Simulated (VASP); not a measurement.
Method: LDA (Ceperley-Alder, Perdew-Zunger), VASP's LDA PAW potentials (set 64) (plane waves; VASP).

Input for VASP

POSCAR:
```
SiRh
1.0
  5.5533800000   0.0000000000   0.0000000000
  0.0000000000   3.0907090000   0.0000000000
  0.0000000000   0.0000000000   6.3937840000
Si Rh
4 4
Direct
  0.1838800000   0.2500000000   0.4435700000
  0.8161200000   0.7500000000   0.5564300000
  0.3161200000   0.7500000000   0.9435700000
  0.6838800000   0.2500000000   0.0564300000
  0.0021000000   0.2500000000   0.7972500000
  0.9979000000   0.7500000000   0.2027500000
  0.4979000000   0.7500000000   0.2972500000
  0.5021000000   0.2500000000   0.7027500000
```

KPOINTS:
```
Regular mesh
0
gamma
 4 7 4
0 0 0
```

**INCAR**
```
SYSTEM  =  SiRh
PREC  =  Accurate; ENCUT  =  300; LREAL  =  F
LASPH  =  T
EDIFF  =  1E-6; NELM  =  100; ALGO  =  Normal
LMAXMIX  =  4
ISMEAR  =  -1; SIGMA  =  0.136
ISIF  =  2
LWAVE  =  F; LCHARG  =  F
```

POTCAR, in this order: Si Rh_pv (LDA.64 set). Program: vasp_std.

What VASP printed:

**OSZICAR**
```
       N       E                     dE             d eps       ncg     rms          rms(c)
DAV:   1     0.581080654420E+03    0.58108E+03   -0.33375E+04  3824   0.118E+03
DAV:   2    -0.376699039453E+02   -0.61875E+03   -0.60031E+03  3599   0.398E+02
DAV:   3    -0.676053685405E+02   -0.29935E+02   -0.29170E+02  3876   0.851E+01
DAV:   4    -0.681713288073E+02   -0.56596E+00   -0.56413E+00  3818   0.110E+01
DAV:   5    -0.681793060389E+02   -0.79772E-02   -0.79755E-02  3794   0.133E+00    0.250E+01
DAV:   6    -0.663416852134E+02    0.18376E+01   -0.19981E+01  3496   0.271E+01    0.732E+00
DAV:   7    -0.657980720519E+02    0.54361E+00   -0.41323E+00  3443   0.129E+01    0.673E+00
DAV:   8    -0.656767494721E+02    0.12132E+00   -0.34224E-01  3555   0.329E+00    0.915E-01
DAV:   9    -0.656731187231E+02    0.36307E-02   -0.21695E-02  3761   0.725E-01    0.468E-01
DAV:  10    -0.656729068877E+02    0.21184E-03   -0.24952E-03  3579   0.348E-01    0.110E-01
DAV:  11    -0.656727448498E+02    0.16204E-03   -0.86465E-04  3594   0.188E-01    0.248E-02
DAV:  12    -0.656727433305E+02    0.15193E-05   -0.29525E-05  3330   0.284E-02    0.125E-02
DAV:  13    -0.656727426660E+02    0.66450E-06   -0.18414E-06  2582   0.625E-03
   1 F= -.65672743E+02 E0= -.65595144E+02  d E =-.155197E+00
```

File OUTCAR:
```
------------------------ aborting loop because EDIFF is reached ----------------------------------------
  FORCE on cell =-STRESS in cart. coord.  units (eV):
  Direction    XX          YY          ZZ          XY          YZ          ZX
  --------------------------------------------------------------------------------------
  Total       -4.9334311     -4.0263969     -5.4426225      0.0000000      0.0000000      0.0000000
  in kB      -72.0254838    -58.7832643    -79.4594082      0.0000000      0.0000000      0.0000000
  external PRESSURE =     -70.0893854 kB  Pullay stress =       0.0000000 kB
  volume of cell :      109.74
      direct lattice vectors                 reciprocal lattice vectors
     5.553380000  0.000000000  0.000000000     0.180070516  0.000000000  0.000000000
     0.000000000  3.090709000  0.000000000     0.000000000  0.323550357  0.000000000
     0.000000000  0.000000000  6.393784000     0.000000000  0.000000000  0.156401905
  FREE ENERGIE OF THE ION-ELECTRON SYSTEM (eV)
  ---------------------------------------------------
  free  energy   TOTEN  =       -65.6727426660 eV

  energy  without entropy=      -65.5175456905  energy(sigma->0) =      -65.59514418
```
(Selected blocks of OUTCAR.)

At this cut-off the stress carries a Pulay error, which pulls relaxed volumes low.

The structure comes from a computed database's SiRh entry; how it stands against other phases isn't given here. The cell was not relaxed at this level, and its volume differs by -5.9 % from the start's.
